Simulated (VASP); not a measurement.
VASP runs on TiO₂ (space group Pbca) share one base input (PBE GGA, plane waves, VASP's PBE PAW potentials (set 64)) and change the settings named in each case.

INCAR:
```
LASPH=T   ! aspherical one-centre terms
LMAXMIX=4
SYSTEM=TiO2
SIGMA=0.01
LCHARG=F
ALGO=Normal   ! blocked Davidson
NELM=100   ! most electronic steps
LREAL=Auto   ! projection in real space or not
ISMEAR=0   ! Gaussian
PREC=Accurate
ISIF=2   ! forces and stress, cell fixed
ENCUT=400   ! plane-wave cut-off (eV)
EDIFF=1E-6   ! SCF stop (eV)
LWAVE=F
GGA=PE   ! PBE
```

POSCAR:
```
TiO2
18.2799080
  0.2800200089   0.0000000000   0.0000000000
  0.0000000000   0.5000000000   0.0000000000
  0.0000000000   0.0000000000   0.2968784635
Ti O
8 16
Cartesian
  0.0386175594   0.1855150000   0.1195173318
  0.2414024494   0.3144850000   0.1773611317
  0.1013924450   0.3144850000   0.2679565636
  0.1786275638   0.1855150000   0.0289218999
  0.1786275638   0.0644850000   0.1773611317
  0.1013924450   0.4355150000   0.1195173318
  0.2414024494   0.4355150000   0.0289218999
  0.0386175594   0.0644850000   0.2679565636
  0.1301280983   0.1348550000   0.1157796320
  0.1498919105   0.3651450000   0.1810988315
  0.0098819061   0.3651450000   0.2642188637
  0.2701381027   0.1348550000   0.0326595998
  0.2701381027   0.1151450000   0.1810988315
  0.0098819061   0.3848550000   0.1157796320
  0.1498919105   0.3848550000   0.0326595998
  0.1301280983   0.1151450000   0.2642188637
  0.2286727398   0.0052400000   0.2526999793
  0.0513472690   0.4947600000   0.0441784842
  0.1913572735   0.4947600000   0.1042607476
  0.0886627354   0.0052400000   0.1926177159
  0.0886627354   0.2447600000   0.0441784842
  0.1913572735   0.2552400000   0.2526999793
  0.0513472690   0.2552400000   0.1926177159
  0.2286727398   0.2447600000   0.1042607476
```

### KPOINTS
```
Automatic mesh
0
Gamma
3 2 3
0 0 0
```

POTCAR, in this order: Ti_sv O (PBE.64 set). Program: vasp_std.

```
change                                                                                                                         E(σ→0) (eV/atom)  pressure (GPa)  largest force (eV/Å)  −TS (eV)
-----------------------------------------------------------------------------------------------------------------------------  ----------------  --------------  --------------------  --------
base run                                                                                                                                -8.9604            2.30                 0.206    0.0000
EDIFF = 1E-09, ENCUT = 560, KPOINTS 5×3×5 Γ-centred mesh                                                                                -8.9510               …                     …    0.0000
EDIFF = 1E-04, ISMEAR = -1, SIGMA = 0.272, KPOINTS 4×4×4 Γ-centred mesh                                                                 -8.9592            2.54                 0.211   -0.1217
EDIFF = 1E-04, ENCUT = 280, ISMEAR = -1, SIGMA = 0.136, KPOINTS 8×8×8 Γ-centred mesh                                                    -9.0550          -56.12                 0.221   -0.0003
EDIFF = 1E-04, ENCUT = 240, KPOINTS 1×1×1 Γ-centred mesh                                                                                -9.1880         -104.56                 0.525    0.0000
ENCUT = 200, GGA removed, SIGMA = 0.136, KPOINTS 8×8×8 Γ-centred mesh shifted by (0.5, 0.5, 0.5), POTCAR Ti_sv O (LDA.64 set)          -10.1500         -210.57                 1.374    0.0000
```

Question: Complete the blanks.

Answer: 
- EDIFF = 1E-09, ENCUT = 560, KPOINTS 5×3×5 Γ-centred mesh, pressure (GPa): 8.78
- EDIFF = 1E-09, ENCUT = 560, KPOINTS 5×3×5 Γ-centred mesh, largest force (eV/Å): 0.210

Energies of different potentials or functionals have different zeros.  At 400 eV the pressure still carries a Pulay error, and the large negative pressures at 200 to 280 eV are mostly that error, not a real tension of the crystal.

Left out are runs that ran out of time, are held back, or changed the cell or the kind of run, fixed moments of cells without a moment, rows past the twelfth, gaps on odd meshes, pressures of charged cells and columns that move by less than the noise.

The structure comes from a computed database's entry for brookite TiO2. The cell was not relaxed at this level, forces remain on its atoms, its lattice was scaled by up to 2.5 %.
